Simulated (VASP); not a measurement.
Method: PBE GGA, VASP's PBE PAW potentials (set 64) (plane waves; VASP).

Input for VASP

### KPOINTS
```
Automatic
0
gamma
 1 1 1
0 0 0
```

### INCAR
```
ALGO=Fast
EDIFF=1E-6
ENCUT=400
GGA=PE
ISMEAR=0
ISPIN=2
ISYM=0
LASPH=.True.
LCHARG=.False.
LHYPERFINE=.True.
LMAXMIX=4
LORBIT=11
LREAL=Auto
LWAVE=.False.
MAGMOM=63*0.0159
NELECT=255.0
NELM=100
NELMIN=4
NUPDOWN=1
PREC=Normal
SIGMA=0.05
SYSTEM=AsGe62
```

POSCAR:
```
AsGe62
1.0
 11.5673955216   0.0000000000   0.0000000000
  0.0000000000  11.5673955216   0.0000000000
  0.0000000000   0.0000000000  11.5673955216
Ge As
62 1
direct
  0.4973564006   0.0015036267   0.0014418005
  0.6262076837   0.1259930974   0.1263678819
  0.7506859246   0.2492625934   0.0000383423
  0.8736660082   0.3740027877   0.1263790577
  0.7510200933   0.9994677649   0.2491280667
  0.8736998232   0.1260669780   0.3738383992
  0.0009091799   0.9987646114   0.9988193184
  0.1255106227   0.1241526537   0.1242574545
  0.2505467168   0.2493503863   0.0009439863
  0.3793445522   0.3740824609   0.1274458269
  0.5010203103   0.4986636477   0.0001687923
  0.6253006293   0.6206318878   0.1275157009
  0.7504691523   0.7490086225   0.0009130853
  0.8757716341   0.8739402637   0.1241674186
  0.2504928843   0.0010392371   0.2496206924
  0.3791932128   0.1273088634   0.3746079231
  0.5106209671   0.2573836187   0.2578802256
  0.7416190154   0.4891568370   0.2581811026
  0.8722217272   0.6208019891   0.3745272611
  0.5009541616   0.9999052895   0.4987894817
  0.6252745767   0.1272216342   0.6206218970
  0.7418673959   0.2574346125   0.4891039380
  0.8723262758   0.3741137231   0.6206163441
  0.7503531103   0.0010475720   0.7493607456
  0.8755928352   0.1243672179   0.8743248971
  0.9984932709   0.5026987715   0.0015036414
  0.1271420880   0.6234856034   0.1266423226
  0.2493413067   0.7506107253   0.0018366867
  0.3762119590   0.8732191189   0.1265837355
  0.0000639974   0.2491626995   0.2492387782
  0.1262561149   0.3730658703   0.3731606186
  0.2523238783   0.4985145320   0.2516944499
  0.3752708563   0.6248837403   0.3774170086
  0.5012500085   0.7480264191   0.2516372763
  0.6268727097   0.8738126435   0.3731367569
  0.9985947414   0.0015866233   0.5027095083
  0.1271077223   0.1265807134   0.6236300771
  0.2522537973   0.2517426349   0.4987615732
  0.3753046499   0.3775585169   0.6247800047
  0.6226240880   0.6248997492   0.6249059492
  0.7482777733   0.7481461160   0.4989140080
  0.8734959668   0.8732927310   0.6237888904
  0.2493156007   0.0016240085   0.7506490856
  0.3763376548   0.1265494245   0.8729470213
  0.5012905024   0.2516764735   0.7477690955
  0.6268216875   0.3730756864   0.8737755781
  0.7483164069   0.4985609242   0.7478338002
  0.8733895932   0.6235674465   0.8729451472
  0.9990655640   0.7490976303   0.2494966551
  0.1238134165   0.8760617438   0.3753546365
  0.9995576392   0.4986604449   0.4987373079
  0.1224189545   0.6247982436   0.6248737365
  0.2478296139   0.7519058870   0.5031080327
  0.3749868358   0.8770805433   0.6250411525
  0.9990379594   0.2494596033   0.7492507829
  0.1239178348   0.3753717307   0.8760639058
  0.2479729161   0.5031281928   0.7520089516
  0.3749668353   0.6249295232   0.8774317500
  0.4968978011   0.7519343200   0.7522316041
  0.6247362908   0.8760064773   0.8762032878
  0.9981490310   0.7506207346   0.7506484762
  0.1263686851   0.8734487060   0.8735952462
  0.5035483546   0.4968300703   0.4966668208
```

POTCAR, in this order: Ge As (PBE.64 set). Program: vasp_gam. Read from the step before: WAVECAR.

What VASP printed:

File OUTCAR:
```
 ion  position               nearest neighbor table
   1  0.497  0.002  0.001-  44 2.50  29 2.50  60 2.53   2 2.53
   2  0.626  0.126  0.126-   3 2.50   5 2.50   1 2.53  17 2.53
   3  0.751  0.249  0.000-  46 2.50   4 2.50   2 2.50  25 2.51
   4  0.874  0.374  0.126-   3 2.50  30 2.50  26 2.53  18 2.54
   5  0.751  0.999  0.249-  35 2.50   6 2.50   2 2.50  14 2.51
   6  0.874  0.126  0.374-   5 2.50  30 2.50  36 2.53  22 2.53
   7  0.001  0.999  0.999-  14 2.51  25 2.51   8 2.51  62 2.51
   8  0.126  0.124  0.124-  15 2.49   9 2.49   7 2.51  30 2.51
   9  0.251  0.249  0.001-   8 2.49  44 2.52  56 2.52  10 2.54
  10  0.379  0.374  0.127-  11 2.50  32 2.51  17 2.53   9 2.54
  11  0.501  0.499  0.000-  10 2.50  12 2.50  58 2.51  46 2.52
  12  0.625  0.621  0.128-  11 2.50  34 2.51  18 2.53  13 2.54
  13  0.750  0.749  0.001-  14 2.49  48 2.51  60 2.52  12 2.54
  14  0.876  0.874  0.124-  49 2.49  13 2.49   5 2.51   7 2.51
  15  0.250  0.001  0.250-   8 2.49  29 2.52  50 2.52  16 2.54
  16  0.379  0.127  0.375-  20 2.49  38 2.51  17 2.53  15 2.54
  17  0.511  0.257  0.258-  16 2.53  10 2.53   2 2.53
  18  0.742  0.489  0.258-  12 2.53  19 2.53   4 2.54
  19  0.872  0.621  0.375-  51 2.50  41 2.51  18 2.53  49 2.54
  20  0.501  1.000  0.499-  16 2.49  21 2.49  54 2.50  35 2.52
  21  0.625  0.127  0.621-  20 2.49  45 2.51  22 2.53  24 2.54
  22  0.742  0.257  0.489-  21 2.53   6 2.53  23 2.53
  23  0.872  0.374  0.621-  51 2.50  47 2.51  22 2.53  55 2.54
  24  0.750  0.001  0.749-  25 2.49  42 2.51  60 2.52  21 2.54
  25  0.876  0.124  0.874-  24 2.49  55 2.50   7 2.51   3 2.51
  26  0.998  0.503  0.002-  48 2.50  27 2.50  56 2.53   4 2.53
  27  0.127  0.623  0.127-  28 2.50  26 2.50  32 2.51  49 2.52
  28  0.249  0.751  0.002-  62 2.50  27 2.50  29 2.50  58 2.51
  29  0.376  0.873  0.127-  28 2.50   1 2.50  34 2.51  15 2.52
  30  0.000  0.249  0.249-  31 2.50   6 2.50   4 2.50   8 2.51
  31  0.126  0.373  0.373-  38 2.49  32 2.49  30 2.50  51 2.52
  32  0.252  0.499  0.252-  31 2.49  33 2.50  27 2.51  10 2.51
  33  0.375  0.625  0.377-  34 2.50  32 2.50  63 2.51  53 2.54
  34  0.501  0.748  0.252-  35 2.49  33 2.50  29 2.51  12 2.51
  35  0.627  0.874  0.373-  41 2.49  34 2.49   5 2.50  20 2.52
  36  0.999  0.002  0.503-  37 2.50  42 2.50  50 2.53   6 2.53
  37  0.127  0.127  0.624-  43 2.50  36 2.50  38 2.51  55 2.52
  38  0.252  0.252  0.499-  31 2.49  39 2.50  37 2.51  16 2.51
  39  0.375  0.378  0.625-  45 2.50  38 2.50  63 2.51  57 2.54
...
```

OSZICAR:
```
       N       E                     dE             d eps       ncg     rms          rms(c)
DAV:   1    -0.268307444279E+03   -0.26831E+03   -0.13031E-05   784   0.693E-03    0.241E-03
RMM:   2    -0.268307443696E+03    0.58349E-06   -0.29890E-06   464   0.289E-03    0.106E-03
RMM:   3    -0.268307443641E+03    0.54652E-07   -0.15357E-06   444   0.156E-03    0.595E-04
RMM:   4    -0.268307443667E+03   -0.25484E-07   -0.22809E-07   275   0.710E-04
   1 F= -.26830744E+03 E0= -.26827557E+03  d E =-.637542E-01  mag=     1.0000
```

### OUTCAR
```
------------------------ aborting loop because EDIFF is reached ----------------------------------------
  FORCE on cell =-STRESS in cart. coord.  units (eV):
  Direction    XX          YY          ZZ          XY          YZ          ZX
  --------------------------------------------------------------------------------------
  Total       32.3037394     32.3967636     32.3190809      1.5319564     -1.5696717      1.5181295
  in kB       33.4392574     33.5355515     33.4551382      1.5858067     -1.6248477      1.5714937
  external PRESSURE =      33.4766490 kB  Pullay stress =       0.0000000 kB
  volume of cell :     1547.77
      direct lattice vectors                 reciprocal lattice vectors
    11.567395522  0.000000000  0.000000000     0.086449884  0.000000000  0.000000000
     0.000000000 11.567395522  0.000000000     0.000000000  0.086449884  0.000000000
     0.000000000  0.000000000 11.567395522     0.000000000  0.000000000  0.086449884
 POSITION                                       TOTAL-FORCE (eV/Angst)
 -----------------------------------------------------------------------------------
      5.75312      0.01739      0.01668         0.005982      0.001610      0.003059
      7.24359      1.45741      1.46175         0.013367      0.007724      0.001239
      8.68348      2.88332      0.00044         0.007719     -0.004112     -0.001345
     10.10604      4.32624      1.46188        -0.010720     -0.010575      0.011127
      8.68735     11.56124      2.88176        -0.000890      0.007485     -0.001403
     10.10643      1.45827      4.32434         0.000625      0.007742     -0.014018
      0.01052     11.55311     11.55374         0.009380     -0.003610     -0.005350
      1.45183      1.43612      1.43734        -0.003645     -0.005952     -0.010704
      2.89817      2.88433      0.01092        -0.003053      0.000545     -0.004644
      4.38803      4.32716      1.47422        -0.000036      0.003991      0.003207
      5.79550      5.76824      0.00195        -0.000696     -0.002600     -0.008534
      7.23310      7.17909      1.47502         0.000840     -0.002300     -0.003655
      8.68097      8.66408      0.01056        -0.007779      0.007069      0.002173
     10.13040     10.10921      1.43629         0.010290      0.001972     -0.009023
      2.89755      0.01202      2.88746        -0.003796     -0.000885     -0.002893
      4.38628      1.47263      4.33324        -0.002589      0.001921     -0.003515
      5.90655      2.97726      2.98300         0.021601      0.008866     -0.000017
      8.57860      5.65827      2.98648         0.007973     -0.019303     -0.002785
     10.08933      7.18106      4.33230         0.005105     -0.006890      0.000709
      5.79473     11.56630      5.76970        -0.001482     -0.013677      0.004714
      7.23280      1.47162      7.17898        -0.000782      0.002308      0.001361
      8.58147      2.97785      5.65766         0.002769      0.011374     -0.012823
     10.09054      4.32752      7.17891        -0.003345      0.005357     -0.009706
      8.67963      0.01212      8.66815        -0.001582     -0.000119      0.008445
     10.12833      1.43860     10.11366         0.011992     -0.008159      0.002871
     11.54997      5.81492      0.01739         0.000347     -0.010645      0.004615
      1.47070      7.21210      1.46492        -0.001751      0.005264     -0.005783
      2.88423      8.68261      0.02125         0.001990      0.001299     -0.008447
      4.35179     10.10087      1.46424        -0.004454     -0.003223     -0.007445
      0.00074      2.88216      2.88304        -0.000560     -0.000735     -0.002706
      1.46045      4.31540      4.31650        -0.007187     -0.006312     -0.010608
      2.91873      5.76651      2.91145        -0.000018      0.003968      0.003513
      4.34091      7.22828      4.36573        -0.008921      0.001940      0.016631
      5.79816      8.65272      2.91079        -0.006490     -0.002332      0.001536
      7.25128     10.10774      4.31622         0.005962     -0.002888     -0.008724
     11.55114      0.01835      5.81504        -0.002769      0.001746     -0.010308
      1.47031      1.46421      7.21378         0.001869     -0.005169      0.011823
      2.91792      2.91201      5.76937        -0.003753      0.002549      0.004161
      4.34130      4.36737      7.22708        -0.007118      0.018810      0.006837
      7.20214      7.22846      7.22853        -0.017686      0.006239      0.010377
      8.65562      8.65410      5.77114         0.002921     -0.008471      0.001390
     10.10407     10.10172      7.21561         0.006602     -0.007781      0.005378
      2.88393      0.01879      8.68305         0.006169     -0.012639     -0.002525
      4.35325      1.46385     10.09772        -0.011306     -0.008327     -0.000006
      5.79863      2.91124      8.64974        -0.004302     -0.000072      0.003903
      7.25069      4.31551     10.10731         0.008348     -0.008109      0.004329
      8.65607      5.76705      8.65049        -0.000809      0.003226     -0.004579
     10.10284      7.21305     10.09770         0.009334      0.000843     -0.001982
     11.55659      8.66511      2.88603         0.002946      0.005627      0.005986
      1.43220     10.13375      4.34188        -0.002793     -0.004761      0.002643
     11.56228      5.76820      5.76909         0.008426      0.002299     -0.000373
      1.41607      7.22729      7.22816         0.009029      0.005786      0.008403
      2.86674      8.69759      5.81965        -0.009498      0.009645      0.005614
      4.33762     10.14554      7.23010        -0.008752     -0.008882      0.005600
     11.55627      2.88560      8.66688         0.002505      0.000485      0.010150
      1.43341      4.34207     10.13378        -0.004868     -0.000582      0.001493
      2.86840      5.81988      8.69878        -0.014867      0.007757      0.006591
      4.33739      7.22881     10.14960        -0.004530      0.003074     -0.005263
      5.74781      8.69792      8.70136        -0.004069      0.014148      0.004431
      7.22657     10.13311     10.13539        -0.005173      0.000625      0.000569
     11.54598      8.68273      8.68305         0.012963     -0.003819     -0.007350
      1.46176     10.10353     10.10522         0.004091     -0.003112     -0.002947
      5.82474      5.74703      5.74514        -0.009076      0.012747      0.004585
 -----------------------------------------------------------------------------------
    total drift:                               -0.005822     -0.018760      0.000094
  FREE ENERGIE OF THE ION-ELECTRON SYSTEM (eV)
  ---------------------------------------------------
  free  energy   TOTEN  =      -268.3074436666 eV

  energy  without entropy=     -268.2436894398  energy(sigma->0) =     -268.27556655

 total charge

# of ion       s       p       d       tot
------------------------------------------
    1        1.161   1.185   0.052   2.397
    2        1.156   1.200   0.050   2.407
    3        1.152   1.213   0.053   2.418
    4        1.157   1.199   0.050   2.406
    5        1.153   1.213   0.053   2.419
    6        1.157   1.200   0.050   2.407
    7        1.164   1.195   0.051   2.411
    8        1.150   1.210   0.053   2.414
    9        1.144   1.193   0.051   2.388
   10        1.156   1.189   0.050   2.395
   11        1.162   1.207   0.051   2.420
   12        1.155   1.189   0.050   2.395
   13        1.144   1.193   0.051   2.388
   14        1.151   1.210   0.053   2.415
   15        1.144   1.193   0.051   2.388
   16        1.155   1.190   0.050   2.396
   17        1.214   1.049   0.038   2.301
   18        1.215   1.046   0.038   2.299
   19        1.156   1.188   0.050   2.394
   20        1.162   1.208   0.051   2.421
   21        1.155   1.190   0.050   2.395
...
```
(Selected blocks of OUTCAR.)

**OUTCAR**
```
 val. band max:        3.1286468414   @ k =   0.0000   0.0000   0.0000

 cond. band min:       3.1511401003   @ k =   0.0000   0.0000   0.0000


 Fermi energy:         3.1317140891

 spin component 1

 k-point     1 :       0.0000    0.0000    0.0000
  band No.  band energies     occupation
      1      -9.1709      1.00000
      2      -8.6208      1.00000
      3      -8.1869      1.00000
      4      -8.1859      1.00000
      5      -8.1611      1.00000
      6      -8.1592      1.00000
      7      -8.0999      1.00000
      8      -7.8069      1.00000
      9      -7.4027      1.00000
     10      -7.4016      1.00000
     11      -7.3877      1.00000
     12      -7.3868      1.00000
     13      -7.3814      1.00000
     14      -7.3533      1.00000
     15      -7.3513      1.00000
     16      -7.3479      1.00000
     17      -7.3434      1.00000
     18      -7.3427      1.00000
     19      -7.3057      1.00000
     20      -7.2379      1.00000
     21      -7.1376      1.00000
     22      -7.1344      1.00000
     23      -6.7237      1.00000
     24      -5.7972      1.00000
     25      -5.5247      1.00000
     26      -5.5244      1.00000
     27      -5.5219      1.00000
     28      -5.5087      1.00000
     29      -5.5082      1.00000
     30      -5.4809      1.00000
     31      -5.4653      1.00000
     32      -5.4643      1.00000
     33      -5.4360      1.00000
     34      -5.3937      1.00000
     35      -5.3935      1.00000
     36      -5.3789      1.00000
     37      -5.3746      1.00000
     38      -5.3736      1.00000
     39      -5.2663      1.00000
     40      -5.2637      1.00000
     41      -4.5281      1.00000
     42      -4.1619      1.00000
     43      -4.1609      1.00000
     44      -4.1475      1.00000
     45      -3.9741      1.00000
     46      -3.3780      1.00000
     47      -3.3033      1.00000
     48      -3.3025      1.00000
     49      -3.2752      1.00000
...
```

The cell is charged, with a uniform compensating background. The printed stress and pressure therefore depend on the arbitrary zero of the potential and don't show that the crystal is compressed, and the total energy holds no correction for the charge's periodic images.  The supercell is sampled at Γ alone, which is coarse: total energies, pressure and levels can be off, energies of defects by several tenths of an eV.

The cell is a supercell with a defect, built from Ge (diamond): As_Ge-vac_Ge, charge -2. The unpaired electron is spread over the host's atoms, not held at the defect, so this run doesn't show a localised charge state of -2.
